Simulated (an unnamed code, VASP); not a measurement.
# C77N32 (random packing of C71N29): VASP beside the unnamed code

One calculation is typed for both programs; each brings its own data sets. How far apart do they land? The cell is taken from a series of runs on this material, whose earlier steps may have relaxed, scaled, displaced or heated it; both programs get it as it stands.

Calculated with the unnamed code; plane waves, with VASP 6.6.1 beside it; PBE.

## 1. The structure

The cell holds 109 atoms: 77 C and 32 N. Cell: a = 9.809 Å, b = 9.809 Å, c = 9.809 Å, α = 90.0°, β = 90.0°, γ = 90.0°. As first built, before any earlier steps moved the atoms or strained the cell (in the runner's words): 109 atoms (77 C, 32 N) packed at random in a cube at 2.42 g/cm^3 and pushed apart as soft spheres; a start for melting by ab initio MD, not an equilibrated structure. Then every atom was moved at random, 0.03 A r.m.s. a Cartesian component (hydrogen 0.6 of that).

## 2. VASP: single point, PBE

A single point takes one fixed geometry, so differences don't come from the geometry; what else differs is listed under the comparison.

Lines of VASP's logs that name or quote its potential files are left out.

INCAR reads:

```
SYSTEM = C77N32
PREC = Accurate
ENCUT = 600
EDIFF = 1E-06
NELM = 120
ISMEAR = -1
SIGMA = 0.05
LREAL = Auto
ALGO = Normal
GGA = PE
NBANDS = 312
LORBIT = 11
LWAVE = .FALSE.
LCHARG = .FALSE.
ISIF = 2
LASPH = .TRUE.
GGA_COMPAT = .FALSE.
NCORE = 2
```

POSCAR reads:

```
C77N32
1.0
    9.8088000000      0.0000000000      0.0000000000
    0.0000000000      9.8088000000      0.0000000000
    0.0000000000      0.0000000000      9.8088000000
C N
77 32
Direct
    0.4761600000      0.5357300000      0.7464200000
    0.0205600000      0.9163400000      0.5237700000
    0.3625700000      0.0616600000      0.7553000000
    0.3587200000      0.2713800000      0.1808100000
    0.3374100000      0.7797800000      0.2011200000
    0.0478200000      0.6317600000      0.3875500000
    0.5646200000      0.1349300000      0.1860000000
    0.7050600000      0.7627400000      0.4822500000
    0.8904500000      0.5797900000      0.8386500000
    0.6401500000      0.2042100000      0.4699800000
    0.1724200000      0.2477900000      0.1839600000
    0.1893200000      0.3426600000      0.6040100000
    0.7597500000      0.6066000000      0.2115400000
    0.6005300000      0.7212900000      0.0437100000
    0.2443600000      0.3017800000      0.4123500000
    0.7903800000      0.0618000000      0.1827700000
    0.0743700000      0.0368700000      0.3823400000
    0.4169800000      0.7382200000      0.0360000000
    0.2028600000      0.5366900000      0.4538500000
    0.7763900000      0.2632600000      0.0005900000
    0.1202600000      0.8388000000      0.2298200000
    0.5315300000      0.3102700000      0.6121400000
    0.9597500000      0.4886300000      0.5582100000
    0.1890200000      0.0623500000      0.5693100000
    0.1660600000      0.0820000000      0.8892700000
    0.4641700000      0.9183900000      0.8641200000
    0.6486600000      0.5957300000      0.3777100000
    0.0808400000      0.5072600000      0.8692800000
    0.8449800000      0.4186300000      0.2685300000
    0.1543300000      0.5096300000      0.0965000000
[... 73 atom lines left out ...]
    0.3317500000      0.9830800000      0.3040900000
    0.5080000000      0.7716100000      0.1688600000
    0.4607400000      0.3227500000      0.3195500000
    0.5139100000      0.3582700000      0.7897200000
    0.4957100000      0.1016600000      0.9249600000
    0.9543400000      0.1178000000      0.1107800000
```

KPOINTS reads:

```
Automatic mesh
0
Gamma
1 1 1
0 0 0
```

PAW data sets: C and N (PBE family, release 64).

Run with:

```sh
$ mpirun -np 8 vasp_gam
```

Numbers of over 12 decimals in the logs are rounded to 6 here.

Output:

```text
[banner, memory and clock lines left out]
running    8 mpi-ranks, on    1 nodes
[...]
LDA part: xc-table for (Slater+PW92), standard interpolation
 POSCAR, INCAR and KPOINTS ok, starting setup
[...]
entering main loop
       N       E                     dE             d eps       ncg     rms          rms(c)
DAV:   1     0.338788102579E+04    0.33879E+04   -0.29570E+05   632   0.169E+03
DAV:   2    -0.121252632904E+03   -0.35091E+04   -0.32230E+04   728   0.359E+02
DAV:   3    -0.558248867480E+03   -0.43700E+03   -0.41078E+03   952   0.112E+02
DAV:   4    -0.581171886939E+03   -0.22923E+02   -0.21934E+02   864   0.229E+01
[...]
DAV:  19    -0.577274829632E+03    0.46520E-06   -0.70441E-05   928   0.189E-02    0.171E-02
DAV:  20    -0.577274828685E+03    0.94674E-06   -0.21025E-05   912   0.104E-02    0.828E-03
DAV:  21    -0.577274828906E+03   -0.22047E-06   -0.59164E-06   760   0.565E-03
   1 F= -.57727483E+03 E0= -.57703031E+03  d E =-.489036E+00
```

From OUTCAR (step 2):

```text
  FREE ENERGIE OF THE ION-ELECTRON SYSTEM (eV)
  ---------------------------------------------------
  free  energy   TOTEN  =      -577.2748289055 eV

  energy  without entropy=     -576.7857927135  energy(sigma->0) =     -577.03031081
```

The gap is under twice the smearing width, so the edge states are partly filled and the run can't tell a small gap from a semimetal.

## 3. The unnamed code: single point, PBE

The unnamed code runs on its default PAW (the set named soft_2) files.

The same cell, functional, mesh and smearing now go to the unnamed code, which takes its cutoff from its data sets.

input.yaml reads:

```yaml
crystal:
  lattice:
    - [9.8088, 0.0, 0.0]
    - [0.0, 9.8088, 0.0]
    - [0.0, 0.0, 9.8088]
  atoms:
    - { symbol: C, position: [0.47616, 0.53573, 0.74642] }
    - { symbol: C, position: [0.02056, 0.91634, 0.52377] }
    - { symbol: C, position: [0.36257, 0.06166, 0.7553] }
    - { symbol: C, position: [0.35872, 0.27138, 0.18081] }
    - { symbol: C, position: [0.33741, 0.77978, 0.20112] }
    - { symbol: C, position: [0.04782, 0.63176, 0.38755] }
    - { symbol: C, position: [0.56462, 0.13493, 0.186] }
    - { symbol: C, position: [0.70506, 0.76274, 0.48225] }
    - { symbol: C, position: [0.89045, 0.57979, 0.83865] }
    - { symbol: C, position: [0.64015, 0.20421, 0.46998] }
    - { symbol: C, position: [0.17242, 0.24779, 0.18396] }
    - { symbol: C, position: [0.18932, 0.34266, 0.60401] }
    - { symbol: C, position: [0.75975, 0.6066, 0.21154] }
    - { symbol: C, position: [0.60053, 0.72129, 0.04371] }
    - { symbol: C, position: [0.24436, 0.30178, 0.41235] }
    - { symbol: C, position: [0.79038, 0.0618, 0.18277] }
    - { symbol: C, position: [0.07437, 0.03687, 0.38234] }
    - { symbol: C, position: [0.41698, 0.73822, 0.036] }
    - { symbol: C, position: [0.20286, 0.53669, 0.45385] }
    - { symbol: C, position: [0.77639, 0.26326, 0.00059] }
    - { symbol: C, position: [0.12026, 0.8388, 0.22982] }
    - { symbol: C, position: [0.53153, 0.31027, 0.61214] }
    - { symbol: C, position: [0.95975, 0.48863, 0.55821] }
    - { symbol: C, position: [0.18902, 0.06235, 0.56931] }
    - { symbol: C, position: [0.16606, 0.082, 0.88927] }
    - { symbol: C, position: [0.46417, 0.91839, 0.86412] }
    - { symbol: C, position: [0.64866, 0.59573, 0.37771] }
    - { symbol: C, position: [0.08084, 0.50726, 0.86928] }
    - { symbol: C, position: [0.84498, 0.41863, 0.26853] }
    - { symbol: C, position: [0.15433, 0.50963, 0.0965] }
    - { symbol: C, position: [0.06754, 0.48315, 0.2835] }
    - { symbol: C, position: [0.72595, 0.57041, 0.89689] }
    - { symbol: C, position: [0.78491, 0.09488, 0.50921] }
    - { symbol: C, position: [0.03516, 0.73967, 0.78479] }
    - { symbol: C, position: [0.61759, 0.98183, 0.29035] }
    - { symbol: C, position: [0.08146, 0.28182, 0.39062] }
    - { symbol: C, position: [0.28994, 0.08286, 0.03048] }
    - { symbol: C, position: [0.89632, 0.18634, 0.8252] }
    - { symbol: C, position: [0.73922, 0.44416, 0.49451] }
    - { symbol: C, position: [0.93496, 0.97645, 0.23877] }
    - { symbol: C, position: [0.46489, 0.51452, 0.28353] }
    - { symbol: C, position: [0.39495, 0.50619, 0.01248] }
    - { symbol: C, position: [0.65479, 0.64332, 0.58578] }
    - { symbol: C, position: [0.56122, 0.4258, 0.45837] }
    - { symbol: C, position: [0.45303, 0.53645, 0.58483] }
    - { symbol: C, position: [0.26509, 0.86215, 0.01099] }
    - { symbol: C, position: [0.92978, 0.20823, 0.46761] }
    - { symbol: C, position: [0.95359, 0.2836, 0.27728] }
    - { symbol: C, position: [0.75513, 0.91875, 0.36345] }
    - { symbol: C, position: [0.07969, 0.19347, 0.58654] }
    - { symbol: C, position: [0.16009, 0.74955, 0.50601] }
    - { symbol: C, position: [0.84016, 0.64967, 0.54722] }
    - { symbol: C, position: [0.02658, 0.88267, 0.90806] }
    - { symbol: C, position: [0.27238, 0.49169, 0.66775] }
    - { symbol: C, position: [0.02082, 0.35505, 0.72439] }
    - { symbol: C, position: [0.02532, 0.30844, 0.07134] }
    - { symbol: C, position: [0.61756, 0.15426, 0.75941] }
    - { symbol: C, position: [0.81416, 0.83222, 0.02006] }
    - { symbol: C, position: [0.25036, 0.12164, 0.40892] }
    - { symbol: C, position: [0.95099, 0.42164, 0.40973] }
    - { symbol: C, position: [0.79246, 0.4888, 0.67272] }
    - { symbol: C, position: [0.24448, 0.34445, 0.85737] }
    - { symbol: C, position: [0.15821, 0.64574, 0.21191] }
    - { symbol: C, position: [0.79528, 0.22014, 0.24911] }
    - { symbol: C, position: [0.02332, 0.80293, 0.36584] }
    - { symbol: C, position: [0.27992, 0.42952, 0.19929] }
    - { symbol: C, position: [0.77991, 0.41083, 0.86212] }
    - { symbol: C, position: [0.73634, 0.21675, 0.65982] }
    - { symbol: C, position: [0.47571, 0.97654, 0.44811] }
    - { symbol: C, position: [0.81318, 0.72905, 0.82681] }
    - { symbol: C, position: [0.9807, 0.02754, 0.71802] }
    - { symbol: C, position: [0.52549, 0.89933, 0.05419] }
    - { symbol: C, position: [0.59702, 0.77323, 0.73354] }
    - { symbol: C, position: [0.1922, 0.06248, 0.21084] }
    - { symbol: C, position: [0.38671, 0.44148, 0.45863] }
    - { symbol: C, position: [0.94017, 0.41168, 0.93062] }
    - { symbol: C, position: [0.81394, 0.03103, 0.95301] }
    - { symbol: "N", position: [0.54196, 0.81457, 0.34237] }
    - { symbol: "N", position: [0.37909, 0.18559, 0.59562] }
    - { symbol: "N", position: [0.34177, 0.61567, 0.14131] }
    - { symbol: "N", position: [0.7882, 0.9148, 0.64665] }
    - { symbol: "N", position: [0.36864, 0.6216, 0.38958] }
    - { symbol: "N", position: [0.08652, 0.50295, 0.67536] }
    - { symbol: "N", position: [0.63454, 0.31332, 0.90727] }
    - { symbol: "N", position: [0.33344, 0.63662, 0.84088] }
    - { symbol: "N", position: [0.81531, 0.47839, 0.07732] }
    - { symbol: "N", position: [0.96762, 0.86171, 0.69074] }
    - { symbol: "N", position: [0.83004, 0.75253, 0.27169] }
    - { symbol: "N", position: [0.29666, 0.67852, 0.65144] }
    - { symbol: "N", position: [0.59634, 0.97517, 0.7778] }
    - { symbol: "N", position: [0.31652, 0.8988, 0.4702] }
    - { symbol: "N", position: [0.56271, 0.47059, 0.07309] }
    - { symbol: "N", position: [0.63455, 0.4748, 0.78125] }
    - { symbol: "N", position: [0.12476, 0.67161, 0.95487] }
    - { symbol: "N", position: [0.58785, 0.03964, 0.54435] }
    - { symbol: "N", position: [0.95317, 0.73534, 0.98459] }
    - { symbol: "N", position: [0.69011, 0.36331, 0.23098] }
    - { symbol: "N", position: [0.94096, 0.66856, 0.16079] }
    - { symbol: "N", position: [0.53752, 0.57344, 0.93852] }
    - { symbol: "N", position: [0.47118, 0.28167, 0.01219] }
    - { symbol: "N", position: [0.3954, 0.87395, 0.68042] }
    - { symbol: "N", position: [0.48861, 0.77014, 0.51988] }
    - { symbol: "N", position: [0.19142, 0.83751, 0.8022] }
    - { symbol: "N", position: [0.33175, 0.98308, 0.30409] }
    - { symbol: "N", position: [0.508, 0.77161, 0.16886] }
    - { symbol: "N", position: [0.46074, 0.32275, 0.31955] }
    - { symbol: "N", position: [0.51391, 0.35827, 0.78972] }
    - { symbol: "N", position: [0.49571, 0.10166, 0.92496] }
    - { symbol: "N", position: [0.95434, 0.1178, 0.11078] }
kpoints:
  mp_grid: { grid: [1, 1, 1] }
hamiltonian:
  xc: pbe
scf:
  occupations: { method: fermi_dirac, width: 0.05 }
output:
  forces: true
  eigenvalues: true
  populations: true
  stress: true
```

Run with:

```sh
$ dft run input.yaml --threads 8 --pin off --max-ram 15872MiB --backend cpu --events-out ev --progress --plain --runs-dir out
```

Output:

```text
Engine: dft, aarch64-unknown-linux-gnu
Pseudopotentials: kind: paw
Pseudopotential: C, paw, valence charge 4, recommended cutoff 420 eV (normal), C.paw
Pseudopotential: N, paw, valence charge 5, recommended cutoff 420 eV (normal), N.paw
Functional definition: PBE
  parameter kappa = 0.804
  parameter beta = 0.066725
  exchange = pbe_x(kappa = kappa, mu = beta*pi^2/3)
  correlation = pbe_c(beta = beta)
Crystal: 109 atoms, lattice volume = 943.730 Å³
Basis set: ecut = 420 eV, 18349 PW (Γ), exchange–correlation on 144×144×144 points (8 copies of the dense FFT grid, shifted against one another)
Bands: 343, of which v1, the nominal top of the filled ones, is band 234 counted from 1 (233 counted from 0)
Symmetry: 1 space group operations
Space group: P1 (ITA 1), of the structure as read, at distance tolerance 9.8e-5 Å
k-points: 1
Non-local potential: C, projectors of the file, l = 0: 2, l = 1: 2, l = 2: 1
Non-local potential: N, projectors of the file, l = 0: 2, l = 1: 2, l = 2: 1
PAW form: soft (Blöchl's): semilocal exchange-correlation on the pseudo side does not see the compensation charge
PAW one-centre angular grid: C, 110 points (default); XC on 64 Gauss nodes
PAW one-centre angular grid: N, 110 points (default); XC on 64 Gauss nodes
Initial density: superposition of atomic densities (neutral atoms: chi_scale 0, normalization atom), corrected by the library's trained network
Initial wavefunctions: pseudopotential atomic-orbital guess
Functional: x = pbe(κ = 0.804, μ = 0.219515), c = pbe(β = 0.066725)
SCF iter   1: F=—  HF=-31208.699461 eV  |F-HF|=—  |Δ(HF+E_count)|=         —  Δρ=1.71e-2  dr2=4.37e0  ethr=1.77e-3  ⟨swp⟩=4.0  Hψ=1127  notcnv=0  defer=30
preconditioner: auto → Kerker (q_TF=auto, 2.427 Å⁻¹)  [metal: Δε(μ)=0.039 eV  Ē_g=9.668 eV  σ=0.050 eV  W_gap=0.19  n_scr=250 (ndim 8)  ℏωp=26.1 eV  f_vac=0.000  D(μ)=55.61/eV (n_scr^D=514)]
SCF iter   2: F=—  HF=-31208.358345 eV  |F-HF|=—  |Δ(HF+E_count)|=   3.41e-1  Δρ=8.21e-3  dr2=1.14e0  ethr=9.33e-4  ⟨swp⟩=1.0  Hψ=395  notcnv=0  defer=60
SCF iter   3: F=—  HF=-31208.244292 eV  |F-HF|=—  |Δ(HF+E_count)|=   1.14e-1  Δρ=1.25e-3  dr2=2.03e-2  ethr=2.45e-4  ⟨swp⟩=3.0  Hψ=458  notcnv=0  defer=66
SCF iter   4: F=—  HF=-31208.242685 eV  |F-HF|=—  |Δ(HF+E_count)|=   1.61e-3  Δρ=2.98e-4  dr2=1.90e-3  ethr=4.34e-6  ⟨swp⟩=3.0  Hψ=509  notcnv=0  defer=66
SCF iter   5: F=—  HF=-31208.242684 eV  |F-HF|=—  |Δ(HF+E_count)|=   6.10e-7  Δρ=9.67e-5  dr2=1.76e-4  ethr=4.06e-7  ⟨swp⟩=2.0  Hψ=456  notcnv=0  defer=66
SCF iter   6: F=—  HF=-31208.242690 eV  |F-HF|=—  |Δ(HF+E_count)|=   5.77e-6  Δρ=3.14e-5  dr2=1.79e-5  ethr=3.77e-8  ⟨swp⟩=3.0  Hψ=523  notcnv=0  defer=66
SCF iter   7: F=—  HF=-31208.244142 eV  |F-HF|=—  |Δ(HF+E_count)|=   1.45e-3  Δρ=1.02e-5  dr2=1.85e-6  ethr=3.82e-9  ⟨swp⟩=3.0  Hψ=617  notcnv=0  defer=66
SCF iter   8: F=—  HF=-31208.244142 eV  |F-HF|=—  |Δ(HF+E_count)|=   2.66e-7  Δρ=3.41e-6  dr2=1.96e-7  ethr=3.95e-10  ⟨swp⟩=2.0  Hψ=425  notcnv=0  defer=66
SCF iter   9: F=-31208.244142 eV  HF=-31208.244142 eV  |F-HF|=6.28e-9  |Δ(HF+E_count)|=   3.23e-8  Δρ=1.12e-6  dr2=2.11e-8  ethr=2.14e-11  ⟨swp⟩=11.0  Hψ=1354  notcnv=0
SCF 1 converged in 9 iterations: F = -31208.244142 eV  dr2 = 2.11e-8
  greatest PAW one-centre occupation: 0.872 electrons in one spin orbital (limit 2), on the N atom at site 101 (counted from 0), in its partial waves of l = 0
SCF converged after 9 iterations
Free energy (F): -31208.244142 eV
Harris-Foulkes:  -31208.244142 eV  (|F-HF|=6.28e-9)
Internal energy: -31207.755209 eV  (E = F + TS)
E sigma→0 (E₀):  -31207.999676 eV
Entropy (-TS):   -0.488933 eV (-4.486 meV/atom)
Fermi energy:    7.219525 eV
--- Per-component energies (eV) ---
  E_band       = -74.218162
  E_kinetic    = 9866.683367
  E_local      = -13158.689067  (includes V_loc(G=0)·N_el)
  E_nonlocal   = 3627.430646
  E_hartree    = 3571.348746
  E_xc         = -5347.427334
  E_vxc        = -6664.426925  (∫ρ·V_xc dr)
  E_paw        = -11519.713178  (= ΣΔE_a)
  E_vpaw       = -887.918853  (= ΣTr[D̂ρ^β])
  E_aug_tail   = 0.002631  (compensation charges beyond the density's cutoff)
  E_ewald      = -18247.391021
  E_smearing   = -0.488933  (= −TS)
  E_closure    = -0.000000  (closes the sum)
  Σ components = -31208.244142   (vs F -31208.244142, Δ=0.00e0)
--- Forces (eV/Å), atoms counted from 1 ---
  atom   1  C     -0.51779242    -0.23818357    -1.91176614
  atom   2  C      2.13940120    -1.90481743    -2.45071391
  atom   3  C     -0.97041508     0.45068319    -0.76050897
  atom   4  C     -0.77766735     3.60972336    -0.46536149
  atom   5  C      0.86961085    -1.69923437    -1.17601833
  atom   6  C      2.61898599     1.53830692    -0.27574270
  atom   7  C      0.75000413    -3.21786934     1.52015737
  atom   8  C      1.06931764    -2.58022529     0.42095241
  atom   9  C     -2.83817855     3.67049416    -1.70081679
[...]
atom  58  C      0.61051443    -0.00081764    -2.94461805
  atom  59  C     -1.01587698    -0.56494150     1.97563284
  atom  60  C      0.76932975     0.37780333     1.34847834
  atom  61  C      0.73683700    -0.51327302    -2.87655636
  atom  62  C     -1.69208500     1.35970228    -0.79675843
  atom  63  C     -2.05199926    -0.44945404    -1.62064326
  atom  64  C     -1.00611456    -0.43698416    -1.40141182
  atom  65  C      2.54617562    -1.24894532     0.49049211
  atom  66  C     -1.45898946    -2.61913516    -2.56600183
  atom  67  C      0.90599618    -0.15457039     2.18385274
  atom  68  C     -1.72837193    -2.95727196     1.18978945
  atom  69  C      1.89498948    -0.51827220     1.83478954
  atom  70  C     -1.29527264    -2.54589468     1.95618489
  atom  71  C     -1.13145529    -0.50274075     1.05645398
  atom  72  C      1.01367943    -2.44323847    -0.10626789
[...]
atom 102  N     -0.26796663     1.68967949    -0.46371551
  atom 103  N     -2.27412216    -0.52997002     1.92347827
  atom 104  N     -1.78669139     3.09804800     2.01938479
  atom 105  N     -0.33367486     1.98870426    -1.67964104
  atom 106  N     -1.11029299     0.67926093    -2.38314435
  atom 107  N      0.70511102     2.29813934    -3.76235883
  atom 108  N     -2.39167272     1.07094839    -0.65368777
  atom 109  N     -1.63719002    -2.66529066    -0.29680921
  max |Σ_I F_I| component: 5.08e-5 eV/Å
--- Stress (GPa, compression-positive) ---
      -24.286882       0.671577      -2.981462
        0.671577     -26.833199      -0.717544
       -2.981462      -0.717544     -19.687051
  P = ⅓ Tr σ = -23.6024 GPa (-236.024 kbar)
--- Band table (eV) ---
  k-point 0: bands = [... 230 lower, 7.1244, 7.1454, 7.1609, 7.2123, 7.2335, 7.2563, 7.2959, 7.3538, ... 105 higher]
--- Löwdin populations: 109 sites ---
  site symbol       q [e]
     0      C      3.8468
     1      C      3.9685
     2      C      3.9033
     3      C      3.9134
     4      C      3.9047
     5      C      3.9404
     6      C      3.9645
     7      C      3.8918
     8      C      3.9445
     9      C      3.9690
    10      C      3.9669
    11      C      3.9363
    12      C      3.8914
    13      C      3.9476
    14      C      4.0091
    15      C      3.9399
    16      C      3.9939
    17      C      3.8206
    18      C      3.9996
    19      C      3.9334
    20      C      4.0082
    21      C      3.9187
    22      C      3.8998
    23      C      3.9616
[...]
101      N      5.0555
   102      N      5.0882
   103      N      5.1059
   104      N      4.9501
   105      N      5.1266
   106      N      4.9897
   107      N      5.0856
   108      N      5.1515
  spilling = 0.005090 (of n_electrons = 468.000000)
```

Run time: 5.8 s. Hardware: 8 threads of Arm Neoverse V2, shared host; peak memory 1.3 GiB.

In the SCF lines HF is the Harris–Foulkes energy and dr2 the Hartree energy of the density residual, in eV; the loop may stop once dr2 is under the threshold and the program's other checks hold. Hψ counts applications of the Hamiltonian.

The run ends at a pressure of -23.60 GPa, with forces up to 8.6 eV/Å.

## 4. Differences

Known differences besides the potentials themselves: the cutoff is 420 eV in the unnamed code and 600 eV in VASP (PREC = Accurate, projectors in real space). Total energies have different zeros and are not compared.

The two programs side by side:

```csv
quantity,unnamed code,VASP,difference
pressure (GPa),-23.60,-23.77,+0.17
```

Forces on 10 of the 109 atoms, those with the largest forces and the largest differences (eV/Å; atoms numbered as in POSCAR):

```csv
atom,"unnamed code x, y, z","VASP x, y, z"
C18,"-3.400, 1.609, 0.197","-3.420, 1.604, 0.153"
C26,"3.164, 3.550, -2.376","3.152, 3.538, -2.364"
C34,"3.036, 5.456, -0.869","3.021, 5.443, -0.883"
N84,"4.845, -3.859, 3.375","4.839, -3.869, 3.379"
N88,"0.614, -3.937, -3.438","0.606, -3.914, -3.418"
N92,"-4.280, 1.173, -2.629","-4.255, 1.150, -2.591"
N95,"-3.905, -0.215, -4.357","-3.890, -0.213, -4.336"
N97,"7.091, -4.397, 2.127","7.056, -4.390, 2.119"
N99,"0.181, -0.753, 5.883","0.185, -0.739, 5.847"
N105,"-0.334, 1.989, -1.680","-0.320, 1.997, -1.618"
```

The forces differ by 11 meV/Å r.m.s., which is 0.6 % of the r.m.s. force of 1.936 eV/Å (both taken over all components).

## 5. Outcome

```yaml
r_m_s_force_difference_single_point_pbe: 0.57 % of the r.m.s. force
```

**Reading.** The r.m.s. force difference is 0.57 % of the r.m.s. force (single point, PBE), within the 3 % picked in this series as the mark of a large difference. Such differences can come from data sets, numerical settings and the points named under the comparisons, not from the functional's error against experiment.

[Lines on the potential files, build, host, timing and source positions are cut from VASP's logs without a mark.]

[Logs are printed without paths, hosts, clocks, repeated set-up lines and the standing remarks that a program may print on its own settings, such as how far it seeks lower states.]

[Hosts, paths, dates, database ids (printed as entryN), source tags and the programs' standing remarks are cut or masked in the printed files.]

[VASP runs that did not converge can be left out without a line of their own.]
